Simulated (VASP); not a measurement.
# CrIr in VASP: relaxation of the atoms with PBEsol

Aim: the relaxation of the atoms of CrIr with PBEsol.

All numbers are computed with VASP 6.6.1; they aren't measurements. Logs are shortened: lines on timing, memory, paths and dates and some standing lists are left out, and cuts for length are marked.

### Step 1. The cell of the first run

The cell holds a slab with vacuum, 2 atoms: a = 2.709 Å, b = 2.709 Å, c = 15.809 Å, α = 90.00°, β = 90.00°, γ = 90.00°.

### Step 2. Relaxation of the atoms, PBEsol, collinear spin, ferromagnetic start

Input file INCAR:

```
PREC = Accurate
ENCUT = 520
EDIFF = 1E-7
ISMEAR = -1
SIGMA = 0.05
LREAL = False
LASPH = True
NELM = 150
ALGO = Normal
ISIF = 2
LWAVE = False
LCHARG = False
ISPIN = 2
MAGMOM = 0 2.5
LORBIT = 11
LMAXMIX = 4
GGA = PS
IBRION = 2
NSW = 45
EDIFFG = -0.02
```

Input file KPOINTS:

```
Automatic mesh
0
Gamma
  8 8 1
```

Input file POSCAR:

```
CrIr
1.0
    2.7090680000      0.0000000000      0.0000000000
    0.0000000000      2.7090680000      0.0000000000
    0.0000000000      0.0000000000     15.8086580000
Ir Cr
1 1
Direct
    0.0000000000      0.0000000000      0.4427950000
    0.5000000000      0.5000000000      0.5572050000
```

Potentials or basis: VASP PAW PBE potentials, release 64 (Ir, Cr_pv).

The run is started by

```bash
cat potpaw_PBE.64/Ir/POTCAR potpaw_PBE.64/Cr_pv/POTCAR > POTCAR
mpirun -np 1 vasp_std > vasp.out
```

OUTCAR:

```text
PREC = Accurate
   ENCUT = 520
   EDIFF = 1E-7
   ISMEAR = -1
   LREAL = False
   LASPH = True
   NELM = 150
   ISIF = 2
   ISPIN = 2
   LORBIT = 11
   GGA = PS
   IBRION = 2
   NSW = 45
   EDIFFG = -0.02

 ion  position               nearest neighbor table
   1  0.000  0.000  0.443-   2 2.63   2 2.63   2 2.63   2 2.63
   2  0.500  0.500  0.557-   1 2.63   1 2.63   1 2.63   1 2.63

  LATTYP: Found a simple tetragonal cell.
 ALAT       =     2.7090680000
 C/A-ratio  =     5.8354600180

  Lattice vectors:

 A1 = (   2.7090680000,   0.0000000000,   0.0000000000)
 A2 = (   0.0000000000,   2.7090680000,   0.0000000000)
 A3 = (   0.0000000000,   0.0000000000,  15.8086580000)

Analysis of symmetry for initial positions (statically):
=====================================================================
 Subroutine PRICEL returns:
 Original cell was already a primitive cell.

 Routine SETGRP: Setting up the symmetry group for a
 simple tetragonal supercell.

 Subroutine GETGRP returns: Found  8 space group operations
 (whereof  8 operations were pure point group operations)
 out of a pool of 16 trial point group operations.

The static configuration has the point symmetry C_4v.

Analysis of symmetry for dynamics (positions and initial velocities):
=====================================================================
 Subroutine PRICEL returns:
 Original cell was already a primitive cell.

 Routine SETGRP: Setting up the symmetry group for a
 simple tetragonal supercell.

 Subroutine GETGRP returns: Found  8 space group operations
 (whereof  8 operations were pure point group operations)
 out of a pool of 16 trial point group operations.

The dynamic configuration has the point symmetry C_4v.

Analysis of structural, dynamic, and magnetic symmetry:
=====================================================================
 Subroutine PRICEL returns:
 Original cell was already a primitive cell.

 Routine SETGRP: Setting up the symmetry group for a
 simple tetragonal supercell.

 Subroutine GETGRP returns: Found  8 space group operations
 (whereof  8 operations were pure point group operations)
 out of a pool of 16 trial point group operations.

The overall configuration has the point symmetry C_4v.

 Subroutine INISYM returns: Found  8 space group operations
 (whereof  8 operations are pure point group operations),
 and found     1 'primitive' translations

----------------------------------------------------------------------------------------

                                     Primitive cell

  volume of cell :     116.0205

  direct lattice vectors                    reciprocal lattice vectors
     2.709068000  0.000000000  0.000000000     0.369130638  0.000000000  0.000000000
     0.000000000  2.709068000  0.000000000     0.000000000  0.369130638  0.000000000
     0.000000000  0.000000000 15.808658000     0.000000000  0.000000000  0.063256476

  length of vectors
     2.709068000  2.709068000 15.808658000     0.369130638  0.369130638  0.063256476

  position of ions in fractional coordinates (direct lattice)
     0.000000000  0.000000000  0.442795000
     0.500000000  0.500000000  0.557205000

  ion indices of the primitive-cell ions
   primitive index   ion index
                 1           1
                 2           2

----------------------------------------------------------------------------------------

 KPOINTS: Automatic mesh

Automatic generation of k-mesh.
 Grid dimensions read from file:
 generate k-points for:    8    8    1

 Generating k-lattice:

  Cartesian coordinates                     Fractional coordinates (reciprocal lattice)
     0.046141330  0.000000000  0.000000000     0.125000000  0.000000000  0.000000000
     0.000000000  0.046141330  0.000000000     0.000000000  0.125000000  0.000000000
     0.000000000  0.000000000  0.063256476     0.000000000  0.000000000  1.000000000

  Length of vectors
     0.046141330  0.046141330  0.063256476

  Shift w.r.t. Gamma in fractional coordinates (k-lattice)
     0.000000000  0.000000000  0.000000000

 Subroutine IBZKPT returns following result:
 ===========================================

 Found     15 irreducible k-points:

 Following reciprocal coordinates:
            Coordinates               Weight
  0.000000  0.000000  0.000000      1.000000
  0.125000  0.000000  0.000000      4.000000
  0.250000  0.000000  0.000000      4.000000
  0.375000  0.000000  0.000000      4.000000
  0.500000  0.000000  0.000000      2.000000
  0.125000  0.125000  0.000000      4.000000
  0.250000  0.125000  0.000000      8.000000
  0.375000  0.125000  0.000000      8.000000
  0.500000  0.125000  0.000000      4.000000
  0.250000  0.250000  0.000000      4.000000
  0.375000  0.250000  0.000000      8.000000
  0.500000  0.250000  0.000000      4.000000
  0.375000  0.375000  0.000000      4.000000
  0.500000  0.375000  0.000000      4.000000
  0.500000  0.500000  0.000000      1.000000
   k-points           NKPTS =     15   k-points in BZ     NKDIM =     15   number of bands    NBANDS=     15
   number of dos      NEDOS =    301   number of ions     NIONS =      2
   total plane-waves  NPLWV =  48000
   dimension x,y,z NGX =    20 NGY =   20 NGZ =  120
   dimension x,y,z NGXF=    40 NGYF=   40 NGZF=  240
   ions per type =               1   1
   NGX,Y,Z   is equivalent  to a cutoff of  12.27, 12.27, 12.62 a.u.
   NGXF,Y,Z  is equivalent  to a cutoff of  24.55, 24.55, 25.24 a.u.
 SYSTEM =  unknown system
   PREC   = accura    normal or accurate (medium, high low for compatibility)
   ISTART =      0    job   : 0-new  1-cont  2-samecut
   ICHARG =      2    charge: 1-file 2-atom 10-const
   ISPIN  =      2    spin polarized calculation?
   LNONCOLLINEAR =      F non collinear calculations
   LSORBIT =      F    spin-orbit coupling
   LASPH  =      T    aspherical Exc in radial PAW
   ENCUT  =  520.0 eV  38.22 Ry    6.18 a.u.   5.04  5.04 29.39*2*pi/ulx,y,z
   NELM   =    150;   NELMIN=  2; NELMDL= -5     # of ELM steps
   EDIFF  = 0.1E-06   stopping-criterion for ELM
   LREAL  =      F    real-space projection
   EDIFFG = -.2E-01   stopping-criterion for IOM
   NSW    =     45    number of steps for IOM
   IBRION =      2    ionic relax: 0-MD 1-quasi-New 2-CG
   NFREE  =      1    steps in history (QN), initial steepest desc. (CG)
   ISIF   =      2    stress and relaxation
   ISYM   =      2    0-nonsym 1-usesym 2-fastsym
   POTIM  = 0.5000    time-step for ionic-motion
   TEBEG  =    0.0;   TEEND  =   0.0 temperature during run
   PSTRESS=    0.0 pullay stress
   NELECT =      21.0000    total number of electrons
   NUPDOWN=      -1.0000    fix difference up-down
   EMIN   =  10.00;   EMAX   =-10.00  energy-range for DOS
   EFERMI =   0.00;   METHOD = LEGACY
   ISMEAR =    -1;   SIGMA  =   0.05  broadening in eV -4-tet -1-fermi 0-gaus
   EFERMI_NEDOS =   21; number of points for ismear=-14 and -15
   IALGO  =     38    algorithm
   IMIX   =      4    mixing-type and parameters
     AMIX     =   0.40;   BMIX     =  1.00
     AMIX_MAG =   1.60;   BMIX_MAG =  1.00
  volume/ion in A,a.u.               =      58.01       391.47
  Fermi-wavevector in a.u.,A,eV,Ry     =   0.926054  1.749988 11.668031  0.857576
  Thomas-Fermi vector in A             =   2.051975
   LORBIT       =     11    0 simple, 1 ext, 2 COOP (PROOUT), +10 PAW based schemes
   GGA     = PS    functional components
   LHFCALC =     F    Hartree Fock is set to
   AEXX    =    0.0000 exact exchange contribution
   IVDW    =     0    specifies the selected vdW correction
   LEPSILON=     F    determine dielectric tensor
   LRPA    =     F    only Hartree local field effects (RPA)
 conjugate gradient relaxation of ions
 spin polarized calculation
  energy-cutoff  :      520.00
  volume of cell :      116.02
 maximum number of plane-waves:      3162
   NGX = 11   NGY = 11   NGZ = 59

--------------------------------------- Ionic step        1  -------------------------------------------

 number of electron      20.9999983 magnetization      -0.0000545

 number of electron      20.9999983 magnetization       0.0000385

 Free energy of the ion-electron system (eV)
  ---------------------------------------------------
  ext. energy  EPLUGINS =         0.00000000
  ---------------------------------------------------
  free energy    TOTEN  =       -16.80307022 eV

  energy without entropy =      -16.76326663  energy(sigma->0) =      -16.78316842

------------------------ aborting loop because EDIFF is reached ----------------------------------------

  FORCE on cell =-STRESS in cart. coord.  units (eV):
  Direction    XX          YY          ZZ          XY          YZ          ZX
  --------------------------------------------------------------------------------------
  -------------------------------------------------------------------------------------
  Total       -6.2380832     -6.2380832     -4.4289371      0.0000000      0.0000000      0.0000000
  in kB      -86.1443754    -86.1443754    -61.1610988      0.0000000      0.0000000      0.0000000
  external PRESSURE =     -77.8166165 kB  Pullay stress =       0.0000000 kB
[... 131 lines left out ...]
--------------------------------------- Ionic step        5  -------------------------------------------

 number of electron      20.9999994 magnetization       0.0000005

 Free energy of the ion-electron system (eV)
  ---------------------------------------------------
  ext. energy  EPLUGINS =         0.00000000
  ---------------------------------------------------
  free energy    TOTEN  =       -17.36815842 eV

  energy without entropy =      -17.33954585  energy(sigma->0) =      -17.35385214

 E-fermi :  -1.2873     XC(G=0):  -4.3955

 val. band max:       -1.3658322072   @ k =   0.2500   0.2500   0.0000
 cond. band min:      -1.2824347500   @ k =   0.2500   0.0000   0.0000
 fundamental gap:      0.0833974572
 Fermi energy:        -1.2872659791

 spin component 1

 k-point     1 :       0.0000    0.0000    0.0000
  band No.  band energies     occupation
      1     -44.3409      1.00000
      2     -44.1739      1.00000
      3     -44.1739      1.00000
      4      -9.4282      1.00000
      5      -7.5203      1.00000
      6      -6.8291      1.00000
      7      -3.2941      1.00000
      8      -3.2941      1.00000
      9      -2.6440      1.00000
     10      -2.5749      1.00000
     11      -2.0976      1.00000
     12      -1.5652      0.99616
     13      -0.0798      0.00000
     14      -0.0798      0.00000
[... 238 lines left out ...]
      1     -44.4174      1.00000
      2     -44.4174      1.00000
      3     -44.2915      1.00000
      4      -7.4429      1.00000
      5      -6.0007      1.00000
      6      -6.0007      1.00000
      7      -5.6152      1.00000
      8      -1.4113      0.92283
      9      -1.4113      0.92283
     10      -0.8218      0.00009
     11      -0.2433      0.00000
     12       0.4963      0.00000
     13       0.5602      0.00000
     14       3.0560      0.00000
     15       3.0560      0.00000
 Fermi energy:        -1.2872659791

 spin component 2

 k-point     1 :       0.0000    0.0000    0.0000
  band No.  band energies     occupation
      1     -44.3409      1.00000
      2     -44.1739      1.00000
      3     -44.1739      1.00000
      4      -9.4282      1.00000
      5      -7.5203      1.00000
      6      -6.8291      1.00000
      7      -3.2941      1.00000
      8      -3.2941      1.00000
      9      -2.6440      1.00000
     10      -2.5749      1.00000
     11      -2.0976      1.00000
     12      -1.5652      0.99616
     13      -0.0798      0.00000
     14      -0.0798      0.00000
[... 280 lines left out ...]
  FREE ENERGIE OF THE ION-ELECTRON SYSTEM (eV)
  ---------------------------------------------------
  free  energy   TOTEN  =       -17.3681584244 eV

  energy  without entropy=      -17.3395458510  energy(sigma->0) =      -17.35385214

 reached required accuracy - stopping structural energy minimisation

 total charge

# of ion       s       p       d       tot
------------------------------------------
    1        0.785   0.586   7.069   8.439
    2        0.389   6.300   4.277  10.966
--------------------------------------------------
tot          1.174   6.886  11.345  19.406

 magnetization (x)

# of ion       s       p       d       tot
------------------------------------------
    1       -0.000  -0.000   0.000   0.000
    2        0.000   0.000   0.000   0.000
--------------------------------------------------
tot          0.000   0.000   0.000   0.000
```

Run time: 8.9 min. Hardware: 1 thread of Intel Xeon Platinum 8175M at 2.50GHz (Skylake/Cascade Lake), shared host; peak memory 0.28 GiB.

What came out:

```
Free energy                                           : -17.3682 eV
Energy gained by relaxing                             : 282.5 meV/atom
Ionic steps                                           : 5
Largest force after relaxing                          : 0.011 eV/Å
Net moment                                            : 0.00 μB per cell
Valence electrons inside the program's atomic spheres : Ir 8.44; Cr 10.97
```

Forces in eV/Å, atoms in the order of the input:
```
Ir   0.000  0.000  0.011
Cr   0.000  0.000 -0.011
```

Step by step:
| step | energy change (eV) | largest force (eV/Å) | pressure (GPa) |
| --- | --- | --- | --- |
| 1 | 0.0000 | 2.4416 | -7.78 |
| 2 | -0.4775 | 1.2388 | -3.79 |
| 3 | -0.5610 | 0.3201 | -1.39 |
| 4 | -0.5642 | 0.1642 | -0.44 |
| 5 | -0.5651 | 0.0110 | -0.78 |

Final structure:
```xyz
2
Lattice="2.7091 0.0000 0.0000 0.0000 2.7091 0.0000 0.0000 0.0000 15.8087" Properties=species:S:1:pos:R:3 pbc="T T T"
Ir    0.0000    0.0000    7.1815
Cr    1.3545    1.3545    8.6271
```

Caveat: there is no dipole correction, which matters where the two faces differ; the moments typed at the start vanished in this run; the PAW data sets were made with another functional, which shifts forces and pressure a little; spin-orbit coupling is left out, which moves the levels of the heavy elements.
